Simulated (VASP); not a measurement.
# SbAs (rocksalt type) (Fm-3m) in VASP: notebook, part 2 of 3

VASP 6.6.1. The steps go on from the part before.

**3. Single point, PBE**

This run uses another cell than the first one, of 24.99 Å³/atom.

Contents of POSCAR:

```
SbAs
1.0
    0.0000000000      2.9238116603      2.9238116603
    2.9238116603      0.0000000000      2.9238116603
    2.9238116603      2.9238116603      0.0000000000
Sb As
1 1
Direct
    0.0000000000      0.0000000000      0.0000000000
    0.5000000000      0.5000000000      0.5000000000
```

Contents of INCAR.step1:

```
SYSTEM = SbAs
  PREC = Accurate
  ENCUT = 400
  EDIFF = 1E-6
  ISMEAR = -1
  SIGMA = 0.05
  LREAL = .False.
  LASPH = .True.
  NELM = 120
  ALGO = Normal
  ISIF = 2
  LWAVE = .False.
  LCHARG = .True.
  GGA = PE
  NBANDS = 12
  GGA_COMPAT = .False.
  NEDOS = 2001
  LORBIT = 11
```

Contents of KPOINTS.step1:

```
regular mesh
0
Gamma
  11 11 11
  0 0 0
```

Contents of INCAR.step2:

```
SYSTEM = SbAs
  PREC = Accurate
  ENCUT = 400
  EDIFF = 1E-6
  ISMEAR = -5
  SIGMA = 0.05
  LREAL = .False.
  LASPH = .True.
  NELM = 120
  ALGO = Normal
  ISIF = 2
  LWAVE = .False.
  LCHARG = .False.
  GGA = PE
  LORBIT = 11
  NEDOS = 1001
  ICHARG = 11
  GGA_COMPAT = .False.
```

Contents of KPOINTS.step2:

```
regular mesh
0
Gamma
  17 17 17
  0 0 0
```

Potentials or basis: VASP PAW PBE potentials, release 64 (Sb, As).

On the command line:

```
cat potpaw_PBE.64/Sb/POTCAR potpaw_PBE.64/As/POTCAR > POTCAR
cp INCAR.step1 INCAR
cp KPOINTS.step1 KPOINTS
mpirun -np 1 vasp_std > vasp.out
cp INCAR.step2 INCAR
cp KPOINTS.step2 KPOINTS
mpirun -np 1 vasp_std > vasp.out
```

OUTCAR:

```text
SYSTEM = SbAs
   PREC = Accurate
   ENCUT = 400
   EDIFF = 1E-6
   ISMEAR = -5
   LREAL = .False.
   LASPH = .True.
   NELM = 120
   ISIF = 2
   GGA = PE
   LORBIT = 11
   ICHARG = 11

 ion  position               nearest neighbor table
   1  0.000  0.000  0.000-   2 2.92   2 2.92   2 2.92   2 2.92   2 2.92   2 2.92
   2  0.500  0.500  0.500-   1 2.92   1 2.92   1 2.92   1 2.92   1 2.92   1 2.92

  LATTYP: Found a face centered cubic cell.
 ALAT       =     5.8476233206

  Lattice vectors:

 A1 = (   0.0000000000,   2.9238116603,   2.9238116603)
 A2 = (   2.9238116603,   0.0000000000,   2.9238116603)
 A3 = (   2.9238116603,   2.9238116603,   0.0000000000)

Analysis of symmetry for initial positions (statically):
=====================================================================
 Subroutine PRICEL returns:
 Original cell was already a primitive cell.

 Routine SETGRP: Setting up the symmetry group for a
 face centered cubic supercell.

 Subroutine GETGRP returns: Found 48 space group operations
 (whereof 48 operations were pure point group operations)
 out of a pool of 48 trial point group operations.

The static configuration has the point symmetry O_h .

Analysis of symmetry for dynamics (positions and initial velocities):
=====================================================================
 Subroutine PRICEL returns:
 Original cell was already a primitive cell.

 Routine SETGRP: Setting up the symmetry group for a
 face centered cubic supercell.

 Subroutine GETGRP returns: Found 48 space group operations
 (whereof 48 operations were pure point group operations)
 out of a pool of 48 trial point group operations.

The dynamic configuration has the point symmetry O_h .

 Subroutine INISYM returns: Found 48 space group operations
 (whereof 48 operations are pure point group operations),
 and found     1 'primitive' translations

----------------------------------------------------------------------------------------

                                     Primitive cell

  volume of cell :      49.9894

  direct lattice vectors                    reciprocal lattice vectors
     0.000000000  2.923811660  2.923811660    -0.171009647  0.171009647  0.171009647
     2.923811660  0.000000000  2.923811660     0.171009647 -0.171009647  0.171009647
     2.923811660  2.923811660  0.000000000     0.171009647  0.171009647 -0.171009647

  length of vectors
     4.134894104  4.134894104  4.134894104     0.296197397  0.296197397  0.296197397

  position of ions in fractional coordinates (direct lattice)
     0.000000000  0.000000000  0.000000000
     0.500000000  0.500000000  0.500000000

  ion indices of the primitive-cell ions
   primitive index   ion index
                 1           1
                 2           2

----------------------------------------------------------------------------------------

 KPOINTS: regular mesh

Automatic generation of k-mesh.
 Grid dimensions read from file:
 generate k-points for:   17   17   17

 Generating k-lattice:

[... 43 lines left out ...]
 -0.117647  0.058824  0.000000     24.000000
 [... further k-points ...]
   k-points           NKPTS =    165   k-points in BZ     NKDIM =    165   number of bands    NBANDS=      9
   number of dos      NEDOS =   1001   number of ions     NIONS =      2
   total plane-waves  NPLWV =  21952
   dimension x,y,z NGX =    28 NGY =   28 NGZ =   28
   dimension x,y,z NGXF=    56 NGYF=   56 NGZF=   56
   ions per type =               1   1
   NGX,Y,Z   is equivalent  to a cutoff of  11.26, 11.26, 11.26 a.u.
   NGXF,Y,Z  is equivalent  to a cutoff of  22.52, 22.52, 22.52 a.u.
 SYSTEM =  SbAs
   PREC   = accura    normal or accurate (medium, high low for compatibility)
   ISTART =      0    job   : 0-new  1-cont  2-samecut
   ICHARG =     11    charge: 1-file 2-atom 10-const
   ISPIN  =      1    spin polarized calculation?
   LNONCOLLINEAR =      F non collinear calculations
   LSORBIT =      F    spin-orbit coupling
   LASPH  =      T    aspherical Exc in radial PAW
   ENCUT  =  400.0 eV  29.40 Ry    5.42 a.u.   6.74  6.74  6.74*2*pi/ulx,y,z
   NELM   =    120;   NELMIN=  2; NELMDL=  0     # of ELM steps
   EDIFF  = 0.1E-05   stopping-criterion for ELM
   LREAL  =      F    real-space projection
   EDIFFG = 0.1E-04   stopping-criterion for IOM
   NSW    =      0    number of steps for IOM
   IBRION =     -1    ionic relax: 0-MD 1-quasi-New 2-CG
   NFREE  =      0    steps in history (QN), initial steepest desc. (CG)
   ISIF   =      2    stress and relaxation
   ISYM   =      2    0-nonsym 1-usesym 2-fastsym
   POTIM  = 0.5000    time-step for ionic-motion
   TEBEG  =    0.0;   TEEND  =   0.0 temperature during run
   PSTRESS=    0.0 pullay stress
   NELECT =      10.0000    total number of electrons
   NUPDOWN=      -1.0000    fix difference up-down
   EMIN   =  10.00;   EMAX   =-10.00  energy-range for DOS
   EFERMI =   0.00;   METHOD = LEGACY
   ISMEAR =    -5;   SIGMA  =   0.05  broadening in eV -4-tet -1-fermi 0-gaus
   EFERMI_NEDOS =   21; number of points for ismear=-14 and -15
   IALGO  =     38    algorithm
   IMIX   =      4    mixing-type and parameters
     AMIX     =   0.40;   BMIX     =  1.00
     AMIX_MAG =   1.60;   BMIX_MAG =  1.00
  volume/ion in A,a.u.               =      24.99       168.67
  Fermi-wavevector in a.u.,A,eV,Ry     =   0.957449  1.809315 12.472565  0.916708
  Thomas-Fermi vector in A             =   2.086467
   LORBIT       =     11    0 simple, 1 ext, 2 COOP (PROOUT), +10 PAW based schemes
   GGA     = PE    functional components
   LHFCALC =     F    Hartree Fock is set to
   AEXX    =    0.0000 exact exchange contribution
   IVDW    =     0    specifies the selected vdW correction
   LEPSILON=     F    determine dielectric tensor
   LRPA    =     F    only Hartree local field effects (RPA)
 non-spin polarized calculation
 Fermi weights with tetrahedron method with Bloechl corrections
  energy-cutoff  :      400.00
  volume of cell :       49.99
 maximum number of plane-waves:       928

 number of electron      10.0000000 magnetization

 Free energy of the ion-electron system (eV)
  ---------------------------------------------------
  ext. energy  EPLUGINS =         0.00000000
  ---------------------------------------------------
  free energy    TOTEN  =        -8.70634970 eV

  energy without entropy =       -8.70634970  energy(sigma->0) =       -8.70634970

 E-fermi :   6.5796     XC(G=0):  -9.9291

 val. band max:        6.7536130230   @ k =  -0.2353   0.1176   0.0000
 cond. band min:       6.4141424374   @ k =   0.4706   0.0000   0.0000
 fundamental gap:     -0.3394705855
 Fermi energy:         6.5796472321

 k-point     1 :       0.0000    0.0000    0.0000
  band No.  band energies     occupation
      1      -6.9249      2.00000
      2       1.5960      2.00000
      3       4.8340      2.00000
      4       4.8340      2.00000
      5       4.8340      2.00000
      6      10.2555      0.00000
      7      10.2555      0.00000
      8      10.2555      0.00000
      9      11.9329      0.00000
[... 265 lines left out ...]
 k-point    24 :      -0.1176    0.0588    0.0000
  band No.  band energies     occupation
      1      -6.6689      2.00000
      2       0.5739      2.00000
      3       4.4590      2.00000
      4       5.0998      2.00000
      5       5.5887      2.00000
      6       8.8361      0.00000
      7       8.9946      0.00000
      8      10.2035      0.00000
      9      11.7530      0.00000

 [... further k-points ...]

------------------------ aborting loop because EDIFF is reached ----------------------------------------

  FORCE on cell =-STRESS in cart. coord.  units (eV):
  Direction    XX          YY          ZZ          XY          YZ          ZX
  --------------------------------------------------------------------------------------
  -------------------------------------------------------------------------------------
  Total        0.0994009      0.0994009      0.0994009      0.0000000      0.0000000     -0.0000000
  in kB        3.1858295      3.1858295      3.1858295      0.0000000      0.0000000     -0.0000000
  external PRESSURE =       3.1858295 kB  Pullay stress =       0.0000000 kB

 VOLUME and BASIS-vectors are now :
 -----------------------------------------------------------------------------
  energy-cutoff  :      400.00
  volume of cell :       49.99
      direct lattice vectors                 reciprocal lattice vectors
     0.000000000  2.923811660  2.923811660    -0.171009647  0.171009647  0.171009647
     2.923811660  0.000000000  2.923811660     0.171009647 -0.171009647  0.171009647
     2.923811660  2.923811660  0.000000000     0.171009647  0.171009647 -0.171009647

 POSITION                                       TOTAL-FORCE (eV/Angst)
 -----------------------------------------------------------------------------------
      0.00000      0.00000      0.00000         0.000000      0.000000     -0.000000
      2.92381      2.92381      2.92381        -0.000000     -0.000000      0.000000
 -----------------------------------------------------------------------------------
    total drift:                                0.000000      0.000000      0.000000

  FREE ENERGIE OF THE ION-ELECTRON SYSTEM (eV)
  ---------------------------------------------------
  free  energy   TOTEN  =        -8.7063496999 eV

  energy  without entropy=       -8.7063496999  energy(sigma->0) =       -8.70634970

 total charge

# of ion       s       p       d       tot
------------------------------------------
    1        1.241   1.037   0.047   2.325
    2        1.289   1.375   0.035   2.698
--------------------------------------------------
tot          2.530   2.412   0.082   5.024
```

It took 83 s on 1 thread of Intel Xeon 8481C, shared host; peak memory 0.19 GiB.

Results:

| Quantity | Value |
| --- | --- |
| Valence electrons inside the program's atomic spheres | Sb 2.33; As 2.70 |

Caveat: spin-orbit coupling is left out, which moves the levels of the heavy elements.

[end of part 2 of 3]
